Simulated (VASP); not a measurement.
Given:

```cif
data_Ge4Mg8
_chemical_formula_sum 'Mg8 Ge4'
_space_group_name_H-M_alt 'Fm-3m'
_space_group_IT_number 225
_space_group_name_Hall '-F 4 2 3'
_cell_length_a 6.40699
_cell_length_b 6.40699
_cell_length_c 6.40699
_cell_angle_alpha 90.000
_cell_angle_beta 90.000
_cell_angle_gamma 90.000
loop_
_atom_site_label
_atom_site_type_symbol
_atom_site_symmetry_multiplicity
_atom_site_Wyckoff_symbol
_atom_site_fract_x
_atom_site_fract_y
_atom_site_fract_z
_atom_site_occupancy
Mg1 Mg 8 c 0.25000 0.25000 0.25000 1
Ge1 Ge 4 a 0.00000 0.00000 0.00000 1
```
(The calculation used a cell of 3 atoms; values per cell refer to that cell.)

Computed with PBE GGA, VASP's PBE PAW potentials (set 64) (plane waves; VASP). Numerical set-up: 480 eV cut-off, 6×6×6 Γ-centred mesh, Gaussian smearing of 0.050 eV, potentials Mg Ge_d.

Each relaxation starts from this cell; other phases were not tried.

Q: The cell is relaxed at 15 GPa. What happens?

A: The volume per atom goes from 21.92 to 18.03 Å³ (-17.7 %), and the cell becomes a = b = c = 6.003 Å, α = β = γ = 90.00°, space group Fm-3m. The gap on the mesh, 0.15 eV at the start, closes.

Q: The cell is relaxed at 30 GPa. What happens?

A: The volume per atom goes from 21.92 to 16.06 Å³ (-26.7 %), and the cell becomes a = b = c = 5.776 Å, α = β = γ = 90.00°, space group Fm-3m. The gap on the mesh, 0.15 eV at the start, closes.

Failed runs are left out, and for metals the shear rows, which the mesh's noise covers.

The compound is Mg2Ge in the antifluorite structure.
